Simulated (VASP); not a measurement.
# CmMnC2 (Amm2) in VASP: single point with PBE+U

Aim: the single point of CmMnC2 with PBE+U.

Program: VASP 6.6.1. These are calculated values, not measurements. Logs are shortened: lines on timing, memory, paths and dates and some standing lists are left out, and cuts for length are marked.

### 1 The cell of the first run

The structure is orthorhombic, space group Amm2 (No. 38). The conventional cell has a = 3.755 Å, b = 4.636 Å, c = 6.139 Å, α = 90.00°, β = 90.00°, γ = 90.00°. Within 3.5 Å of Cm (site symmetry mm2) lie 8 C at 2.69 to 2.78 Å and 6 Mn at 3.05 to 3.09 Å. Within 2.6 Å of Mn (site symmetry mm2) lie 4 C at 1.99 to 2.02 Å. Within 1.9 Å of C (site symmetry m) lie 1 C at 1.42 Å.

### 2 Single point, PBE+U, collinear spin, ferrimagnetic start

INCAR reads:

```
ALGO = Normal
EDIFF = 1E-6
ENCUT = 600
GGA = PE
GGA_COMPAT = False
ISIF = 2
ISMEAR = 0
ISPIN = 2
LASPH = True
LCHARG = False
LDAU = True
LDAUJ = 0 0 0
LDAUL = 3 -1 -1
LDAUPRINT = 1
LDAUTYPE = 2
LDAUU = 4 0 0
LMAXMIX = 6
LORBIT = 11
LREAL = False
LWAVE = False
MAGMOM = 7 -3.5 0 0
NBANDS = 32
NELM = 200
PREC = Accurate
SIGMA = 0.05
```

KPOINTS reads:

```
k-points
0
Gamma
  8 8 8
```

POSCAR reads:

```
CmMnC2
1.0
    3.7552918431      0.0000000000      0.0000000000
    0.0000000000      2.3177558933      3.0693199754
    0.0000000000     -2.3177558933      3.0693199754
Cm Mn C
1 1 2
Direct
    0.0000000000     -0.0030921946     -0.0030921946
    0.5000000000      0.3965209927      0.3965209927
    0.5000000000      0.5520108248      0.8573603770
    0.5000000000      0.8573603770      0.5520108248
```

Potentials or basis: VASP PAW PBE potentials, release 64 (Cm, Mn_pv, C).

Started as:

```sh
$ cat potpaw_PBE.64/Cm/POTCAR potpaw_PBE.64/Mn_pv/POTCAR potpaw_PBE.64/C/POTCAR > POTCAR
$ mpirun -np 1 vasp_std > vasp.out
```

OUTCAR:

```text
EDIFF = 1E-6
   ENCUT = 600
   GGA = PE
   ISIF = 2
   ISMEAR = 0
   ISPIN = 2
   LASPH = True
   LORBIT = 11
   LREAL = False
   NELM = 200
   PREC = Accurate

 ion  position               nearest neighbor table
   1  0.000  0.997  0.997-   3 2.69   4 2.69   3 2.69   4 2.69   3 2.78   4 2.78   3 2.78   4 2.78
                             2 3.05   2 3.05   2 3.05   2 3.05   2 3.09   2 3.09
   2  0.500  0.397  0.397-   3 1.99   4 1.99   3 2.02   4 2.02   1 3.05   1 3.05   1 3.05   1 3.05
                             1 3.09   1 3.09
   3  0.500  0.552  0.857-   4 1.42   2 1.99   2 2.02   1 2.69   1 2.69   1 2.78   1 2.78
   4  0.500  0.857  0.552-   3 1.42   2 1.99   2 2.02   1 2.69   1 2.69   1 2.78   1 2.78

  LATTYP: Found a base centered orthorhombic cell.
 ALAT       =     4.6355117866
 B/A-ratio  =     1.3242636916
 C/A-ratio  =     0.8101137514

  Lattice vectors:

 A1 = (   0.0000000000,   2.3177558933,  -3.0693199754)
 A2 = (   0.0000000000,   2.3177558933,   3.0693199754)
 A3 = (   3.7552918431,   0.0000000000,   0.0000000000)

Analysis of symmetry for initial positions (statically):
=====================================================================
 Subroutine PRICEL returns:
 Original cell was already a primitive cell.

 Routine SETGRP: Setting up the symmetry group for a
 base centered orthorhombic supercell.

 Subroutine GETGRP returns: Found  4 space group operations
 (whereof  4 operations were pure point group operations)
 out of a pool of  8 trial point group operations.

The static configuration has the point symmetry C_2v.

Analysis of symmetry for dynamics (positions and initial velocities):
=====================================================================
 Subroutine PRICEL returns:
 Original cell was already a primitive cell.

 Routine SETGRP: Setting up the symmetry group for a
 base centered orthorhombic supercell.

 Subroutine GETGRP returns: Found  4 space group operations
 (whereof  4 operations were pure point group operations)
 out of a pool of  8 trial point group operations.

The dynamic configuration has the point symmetry C_2v.

Analysis of structural, dynamic, and magnetic symmetry:
=====================================================================
 Subroutine PRICEL returns:
 Original cell was already a primitive cell.

 Routine SETGRP: Setting up the symmetry group for a
 base centered orthorhombic supercell.

 Subroutine GETGRP returns: Found  4 space group operations
 (whereof  4 operations were pure point group operations)
 out of a pool of  8 trial point group operations.

The overall configuration has the point symmetry C_2v.

 Subroutine INISYM returns: Found  4 space group operations
 (whereof  4 operations are pure point group operations),
 and found     1 'primitive' translations

----------------------------------------------------------------------------------------

                                     Primitive cell

  volume of cell :      53.4298

  direct lattice vectors                    reciprocal lattice vectors
[... 133 lines left out ...]
atom =   1  type =  1  l = 3

 onsite density matrix

spin component  1

  0.9936  0.0000 -0.0001  0.0000  0.0000  0.0000  0.0000
  0.0000  0.9877  0.0000  0.0000  0.0000  0.0000  0.0000
 -0.0001  0.0000  0.9878  0.0000  0.0000  0.0000  0.0000
  0.0000  0.0000  0.0000  0.9916  0.0000 -0.0025  0.0000
  0.0000  0.0000  0.0000  0.0000  0.9918  0.0000  0.0002
  0.0000  0.0000  0.0000 -0.0025  0.0000  0.9909  0.0000
  0.0000  0.0000  0.0000  0.0000  0.0002  0.0000  0.9893

spin component  2

  0.0204  0.0000  0.0002  0.0000  0.0000  0.0000  0.0000
  0.0000  0.0298  0.0000  0.0000  0.0000  0.0000  0.0000
  0.0002  0.0000  0.0087  0.0000  0.0000  0.0000  0.0000
  0.0000  0.0000  0.0000  0.0132  0.0000 -0.0026  0.0000
  0.0000  0.0000  0.0000  0.0000  0.0105  0.0000 -0.0015
  0.0000  0.0000  0.0000 -0.0026  0.0000  0.0095  0.0000
  0.0000  0.0000  0.0000  0.0000 -0.0015  0.0000  0.0074

 occupancies and eigenvectors

  o =  0.0068  v =  0.0000  0.0000  0.0000  0.0000  0.0000  0.0000  0.0000  0.0000  0.0000  0.0000  0.0000 -0.3750  0.0000 -0.9270      0.0000  0.0000  0.0000  0.0000  0.0000  0.0000  0.0000  0.0000  0.0000  0.0000  0.0000  0.0000  0.0000  0.0000
  o =  0.0082  v =  0.0000  0.0000  0.0000  0.0000  0.0000  0.0000  0.0000  0.0000  0.0000  0.0000 -0.4512  0.0000 -0.8924  0.0000      0.0000  0.0000  0.0000  0.0000  0.0000  0.0000  0.0000  0.0000  0.0000  0.0000  0.0000  0.0000  0.0000  0.0000
  o =  0.0087  v =  0.0000  0.0000  0.0000  0.0000  0.0000  0.0000  0.0000 -0.0212  0.0000  0.9998  0.0000  0.0000  0.0000  0.0000      0.0000  0.0000  0.0000  0.0000  0.0000  0.0000  0.0000  0.0000  0.0000  0.0000  0.0000  0.0000  0.0000  0.0000
  o =  0.0111  v =  0.0000  0.0000  0.0000  0.0000  0.0000  0.0000  0.0000  0.0000  0.0000  0.0000  0.0000 -0.9270  0.0000  0.3750      0.0000  0.0000  0.0000  0.0000  0.0000  0.0000  0.0000  0.0000  0.0000  0.0000  0.0000  0.0000  0.0000  0.0000
  o =  0.0145  v =  0.0000  0.0000  0.0000  0.0000  0.0000  0.0000  0.0000  0.0000  0.0000  0.0000 -0.8924  0.0000  0.4512  0.0000      0.0000  0.0000  0.0000  0.0000  0.0000  0.0000  0.0000  0.0000  0.0000  0.0000  0.0000  0.0000  0.0000  0.0000
  o =  0.0204  v =  0.0000  0.0000  0.0000  0.0000  0.0000  0.0000  0.0000 -0.9998  0.0000 -0.0212  0.0000  0.0000  0.0000  0.0000      0.0000  0.0000  0.0000  0.0000  0.0000  0.0000  0.0000  0.0000  0.0000  0.0000  0.0000  0.0000  0.0000  0.0000
  o =  0.0298  v =  0.0000  0.0000  0.0000  0.0000  0.0000  0.0000  0.0000  0.0000 -1.0000  0.0000  0.0000  0.0000  0.0000  0.0000      0.0000  0.0000  0.0000  0.0000  0.0000  0.0000  0.0000  0.0000  0.0000  0.0000  0.0000  0.0000  0.0000  0.0000
  o =  0.9877  v = -0.0000  1.0000 -0.0000  0.0000  0.0000  0.0000  0.0000  0.0000  0.0000  0.0000  0.0000  0.0000  0.0000  0.0000      0.0000  0.0000  0.0000  0.0000  0.0000  0.0000  0.0000  0.0000  0.0000  0.0000  0.0000  0.0000  0.0000  0.0000
  o =  0.9878  v = -0.0193 -0.0000 -0.9998  0.0000  0.0000  0.0000  0.0000  0.0000  0.0000  0.0000  0.0000  0.0000  0.0000  0.0000      0.0000  0.0000  0.0000  0.0000  0.0000  0.0000  0.0000  0.0000  0.0000  0.0000  0.0000  0.0000  0.0000  0.0000
  o =  0.9887  v =  0.0000  0.0000  0.0000 -0.6541  0.0000 -0.7564  0.0000  0.0000  0.0000  0.0000  0.0000  0.0000  0.0000  0.0000      0.0000  0.0000  0.0000  0.0000  0.0000  0.0000  0.0000  0.0000  0.0000  0.0000  0.0000  0.0000  0.0000  0.0000
  o =  0.9893  v =  0.0000  0.0000  0.0000  0.0000  0.0692  0.0000 -0.9976  0.0000  0.0000  0.0000  0.0000  0.0000  0.0000  0.0000      0.0000  0.0000  0.0000  0.0000  0.0000  0.0000  0.0000  0.0000  0.0000  0.0000  0.0000  0.0000  0.0000  0.0000
  o =  0.9918  v =  0.0000  0.0000  0.0000  0.0000 -0.9976  0.0000 -0.0692  0.0000  0.0000  0.0000  0.0000  0.0000  0.0000  0.0000      0.0000  0.0000  0.0000  0.0000  0.0000  0.0000  0.0000  0.0000  0.0000  0.0000  0.0000  0.0000  0.0000  0.0000
  o =  0.9936  v = -0.9998  0.0000  0.0193  0.0000  0.0000  0.0000  0.0000  0.0000  0.0000  0.0000  0.0000  0.0000  0.0000  0.0000      0.0000  0.0000  0.0000  0.0000  0.0000  0.0000  0.0000  0.0000  0.0000  0.0000  0.0000  0.0000  0.0000  0.0000
  o =  0.9938  v =  0.0000  0.0000  0.0000 -0.7564  0.0000  0.6541  0.0000  0.0000  0.0000  0.0000  0.0000  0.0000  0.0000  0.0000      0.0000  0.0000  0.0000  0.0000  0.0000  0.0000  0.0000  0.0000  0.0000  0.0000  0.0000  0.0000  0.0000  0.0000

 number of electron      39.0000012 magnetization       9.0756984

 Free energy of the ion-electron system (eV)
  ---------------------------------------------------
  ext. energy  EPLUGINS =         0.00000000
  ---------------------------------------------------
  free energy    TOTEN  =       -45.04511637 eV

  energy without entropy =      -45.04345752  energy(sigma->0) =      -45.04428695

 E-fermi :   9.4105     XC(G=0): -12.0398

 val. band max:        9.4097005049   @ k =   0.5000  -0.1250   0.1250
 cond. band min:       9.4149385371   @ k =   0.5000   0.5000   0.3750
 fundamental gap:      0.0052380322
 Fermi energy:         9.4104824015

 spin component 1

 k-point     1 :       0.0000    0.0000    0.0000
  band No.  band energies     occupation
      1     -42.2869      1.00000
      2     -39.8783      1.00000
      3     -39.5802      1.00000
      4     -39.4406      1.00000
      5     -12.0605      1.00000
      6     -12.0314      1.00000
[... 1625 lines left out ...]
     30      16.8596      0.00000
     31      17.1937      0.00000

 [... further k-points ...]

 [bands above 31 left out]

------------------------ aborting loop because EDIFF is reached ----------------------------------------

  FORCE on cell =-STRESS in cart. coord.  units (eV):
  Direction    XX          YY          ZZ          XY          YZ          ZX
  --------------------------------------------------------------------------------------
  -------------------------------------------------------------------------------------
  Total        0.1967113     -0.1383107     -0.1897371      0.0000000      0.0000000      0.0000000
  in kB        5.8986997     -4.1474672     -5.6895691      0.0000000      0.0000000      0.0000000
  external PRESSURE =      -1.3127789 kB  Pullay stress =       0.0000000 kB

 VOLUME and BASIS-vectors are now :
 -----------------------------------------------------------------------------
  energy-cutoff  :      600.00
  volume of cell :       53.43
      direct lattice vectors                 reciprocal lattice vectors
     3.755291843  0.000000000  0.000000000     0.266290888  0.000000000  0.000000000
     0.000000000  2.317755893  3.069319975     0.000000000  0.215725910  0.162902533
     0.000000000 -2.317755893  3.069319975     0.000000000 -0.215725910  0.162902533

 POSITION                                       TOTAL-FORCE (eV/Angst)
 -----------------------------------------------------------------------------------
      0.00000      0.00000      6.11966         0.000000      0.000000     -0.077931
      1.87765      0.00000      2.43410         0.000000      0.000000     -0.380036
      1.87765     -0.70773      4.32581         0.000000     -0.259443      0.228983
      1.87765      0.70773      4.32581         0.000000      0.259443      0.228983
 -----------------------------------------------------------------------------------
    total drift:                                0.000000      0.000000      0.000161

  FREE ENERGIE OF THE ION-ELECTRON SYSTEM (eV)
  ---------------------------------------------------
  free  energy   TOTEN  =       -45.0451163727 eV

  energy  without entropy=      -45.0434575223  energy(sigma->0) =      -45.04428695

 total charge

# of ion       s       p       d       f       tot
--------------------------------------------------
    1        2.154   6.279   0.784   7.012  16.229
    2        0.362   6.387   5.171   0.000  11.920
    3        0.868   1.573   0.000   0.000   2.441
    4        0.868   1.573   0.000   0.000   2.441
--------------------------------------------------
tot          4.252  15.813   5.955   7.012  33.032

 magnetization (x)

# of ion       s       p       d       f       tot
--------------------------------------------------
    1        0.013  -0.096   0.087   6.818   6.822
    2        0.023   0.033   2.155   0.000   2.211
    3       -0.012  -0.059   0.000   0.000  -0.071
    4       -0.012  -0.059   0.000   0.000  -0.071
--------------------------------------------------
tot          0.012  -0.182   2.242   6.818   8.891
```

Run time: 25 min. Hardware: 1 thread of Intel Xeon Platinum 8488C (Sapphire Rapids), shared host; peak memory 0.51 GiB.

Results:

```yaml
Free_energy: -45.0451 eV
Pressure: -0.1 GPa
Largest_force: 0.380 eV/Å
Net_moment: 9.08 μB per cell
Site_moments: Cm +6.82; Mn +2.21; C -0.07 μB
Valence_electrons_inside_the_program's_atomic_spheres: Cm 16.23; Mn 11.92; C 2.44
```

Forces on the atoms (eV/Å):
```
Cm   0.000  0.000 -0.078
Mn   0.000  0.000 -0.380
C    0.000 -0.259  0.229
C    0.000  0.259  0.229
```

Levels at points of the mesh, in eV from the Fermi level:
Spin up:
```tsv
k point	band 21	band 22	band 23	band 24	band 25	band 26	band 27	band 28
(0.00, 0.00, 0.00)	-1.71	-1.46	-0.80	-0.32	0.97	1.82	2.52	4.02
(0.50, 0.00, 0.00)	-2.10	-1.88	-0.80	-0.05	0.53	1.69	1.88	4.40
(0.00, 0.50, 0.00)	-2.05	-1.98	-1.03	-0.62	0.98	1.99	3.07	4.16
(0.50, 0.50, 0.00)	-1.96	-1.74	-0.95	-0.31	-0.18	3.39	3.72	4.86
(0.00, 0.50, 0.50)	-2.69	-2.59	-1.28	-0.28	2.28	2.35	3.48	4.38
(0.50, 0.50, 0.50)	-2.12	-1.30	-1.06	-0.72	-0.08	2.94	4.82	5.93
```
Spin down:
| k point | band 11 | band 12 | band 13 | band 14 | band 15 | band 16 | band 17 | band 18 | band 19 | band 20 |
| --- | --- | --- | --- | --- | --- | --- | --- | --- | --- | --- |
| (0.00, 0.00, 0.00) | -4.18 | -3.32 | -2.18 | -0.70 | -0.37 | 0.48 | 1.44 | 1.48 | 2.31 | 2.52 |
| (0.50, 0.00, 0.00) | -5.01 | -4.40 | -1.77 | -1.76 | -0.14 | 0.93 | 1.19 | 1.68 | 1.77 | 2.74 |
| (0.00, 0.50, 0.00) | -4.19 | -3.85 | -2.42 | -0.83 | -0.49 | 0.31 | 1.01 | 2.00 | 2.24 | 3.00 |
| (0.50, 0.50, 0.00) | -4.76 | -4.08 | -2.05 | -1.31 | -0.21 | 0.87 | 0.96 | 1.54 | 2.59 | 3.02 |
| (0.00, 0.50, 0.50) | -4.95 | -4.67 | -1.85 | -1.70 | -1.56 | 0.79 | 1.72 | 2.96 | 3.06 | 3.09 |
| (0.50, 0.50, 0.50) | -4.52 | -3.81 | -1.77 | -0.95 | -0.02 | 0.86 | 1.01 | 1.35 | 2.61 | 2.86 |

Eigenvalues of the final occupation matrices:
| site | spin | trace | eigenvalues |
| --- | --- | --- | --- |
| site 1 f | 1 | 6.93 | 0.99 0.99 0.99 0.99 0.99 0.99 0.99 |
| site 1 f | 2 | 0.10 | 0.01 0.01 0.01 0.01 0.01 0.02 0.03 |

Caveat: the magnetic or orbital state may not be the lowest; spin-orbit coupling is left out, which moves the levels of the heavy elements; the U is typed as a test and isn't derived for this compound. The state reached can hang on the start; a lower one may exist.
